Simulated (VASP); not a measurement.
Level of theory: PBE GGA, VASP's PBE PAW potentials (set 64) (plane waves; VASP).

VASP input:

**INCAR**
```
SYSTEM = FeNi3
PREC = Accurate
ENCUT = 300
EDIFF = 1E-6
NELM = 100
ALGO = Normal
LREAL = .FALSE.
LASPH = .TRUE.
ISMEAR = -1
SIGMA = 0.1
GGA = PE
LMAXMIX = 4
LWAVE = .FALSE.
LCHARG = .FALSE.
ISIF = 2
ISPIN = 2
LORBIT = 11
```

### POSCAR
```
FeNi3
1
    3.5179600000     0.0000000000     0.0000000000
    0.0000000000     3.5179600000     0.0000000000
    0.0000000000     0.0000000000     3.5179600000
Fe Ni
1 3
Direct
  0.0000000000   0.0000000000   0.0000000000
  0.0000000000   0.5000000000   0.5000000000
  0.5000000000   0.0000000000   0.5000000000
  0.5000000000   0.5000000000   0.0000000000
```

### KPOINTS
```
Automatic
0
G
9 9 9
0 0 0
```

POTCAR, in this order: Fe Ni (PBE.64 set). Program: vasp_std. The INCAR's line for the spin-polarised start is left out here.

Output

**OSZICAR**
```
       N       E                     dE             d eps       ncg     rms          rms(c)
DAV:   1     0.185048050991E+03    0.18505E+03   -0.12284E+04  4160   0.128E+03
DAV:   2    -0.188761105257E+02   -0.20392E+03   -0.19241E+03  3936   0.279E+02
DAV:   3    -0.282427803518E+02   -0.93667E+01   -0.90254E+01  4172   0.818E+01
DAV:   4    -0.283431059575E+02   -0.10033E+00   -0.10028E+00  4468   0.864E+00
DAV:   5    -0.283458535938E+02   -0.27476E-02   -0.27476E-02  4636   0.121E+00    0.229E+01
DAV:   6    -0.258409939792E+02    0.25049E+01   -0.28071E+01  4204   0.785E+01    0.124E+01
DAV:   7    -0.251655242453E+02    0.67547E+00   -0.40167E+00  4224   0.300E+01    0.618E+00
DAV:   8    -0.254529939642E+02   -0.28747E+00   -0.11996E+00  4636   0.274E+01    0.909E+00
DAV:   9    -0.250941987538E+02    0.35880E+00   -0.50669E-01  4636   0.184E+01    0.222E+00
DAV:  10    -0.250770344975E+02    0.17164E-01   -0.39504E-02  6084   0.330E+00    0.893E-01
DAV:  11    -0.250747374525E+02    0.22970E-02   -0.51182E-03  4412   0.107E+00    0.316E-01
DAV:  12    -0.250743157439E+02    0.42171E-03   -0.75762E-04  5812   0.609E-01    0.649E-02
DAV:  13    -0.250743230306E+02   -0.72867E-05   -0.20363E-04  5464   0.143E-01    0.502E-02
DAV:  14    -0.250743168308E+02    0.61998E-05   -0.27959E-05  4700   0.119E-01    0.209E-02
DAV:  15    -0.250743157395E+02    0.10913E-05   -0.49264E-06  3880   0.471E-02    0.110E-02
DAV:  16    -0.250743150854E+02    0.65413E-06   -0.10348E-06  2116   0.206E-02
   1 F= -.25074315E+02 E0= -.25019305E+02  d E =-.110020E+00  mag=     4.6869
```

**OUTCAR**
```
------------------------ aborting loop because EDIFF is reached ----------------------------------------
  FORCE on cell =-STRESS in cart. coord.  units (eV):
  Direction    XX          YY          ZZ          XY          YZ          ZX
  --------------------------------------------------------------------------------------
  Total        1.0911160      1.0911160      1.0911160      0.0000000     -0.0000000      0.0000000
  in kB       40.1521496     40.1521496     40.1521496      0.0000000     -0.0000000      0.0000000
  external PRESSURE =      40.1521496 kB  Pullay stress =       0.0000000 kB
  volume of cell :       43.54
      direct lattice vectors                 reciprocal lattice vectors
     3.517960000  0.000000000  0.000000000     0.284255648  0.000000000  0.000000000
     0.000000000  3.517960000  0.000000000     0.000000000  0.284255648  0.000000000
     0.000000000  0.000000000  3.517960000     0.000000000  0.000000000  0.284255648
 POSITION                                       TOTAL-FORCE (eV/Angst)
 -----------------------------------------------------------------------------------
      0.00000      0.00000      0.00000         0.000000      0.000000      0.000000
      0.00000      1.75898      1.75898         0.000000      0.000000      0.000000
      1.75898      0.00000      1.75898         0.000000      0.000000      0.000000
      1.75898      1.75898      0.00000         0.000000      0.000000      0.000000
 -----------------------------------------------------------------------------------
    total drift:                               -0.000000      0.000000     -0.000000
  FREE ENERGIE OF THE ION-ELECTRON SYSTEM (eV)
  ---------------------------------------------------
  free  energy   TOTEN  =       -25.0743150854 eV

  energy  without entropy=      -24.9642954075  energy(sigma->0) =      -25.01930525

 total charge

# of ion       s       p       d       tot
------------------------------------------
    1        0.483   0.520   6.129   7.132
    2        0.514   0.530   8.322   9.365
    3        0.514   0.530   8.322   9.365
    4        0.514   0.530   8.322   9.365
--------------------------------------------------
tot          2.024   2.110  31.094  35.228

 magnetization (x)

# of ion       s       p       d       tot
------------------------------------------
    1        0.011  -0.000   2.844   2.856
    2       -0.016  -0.044   0.678   0.618
    3       -0.016  -0.044   0.678   0.618
    4       -0.016  -0.044   0.678   0.618
--------------------------------------------------
tot         -0.036  -0.133   4.878   4.710
```
(Selected blocks of OUTCAR.)

At this cut-off the stress carries a Pulay error, which pulls relaxed volumes low. The run has a spin-polarised start.

The structure comes from a computed database's FeNi3 entry; how it stands against other phases isn't given here. The cell was not relaxed at this level: it was held fixed at a compressed volume, hence the positive pressure.
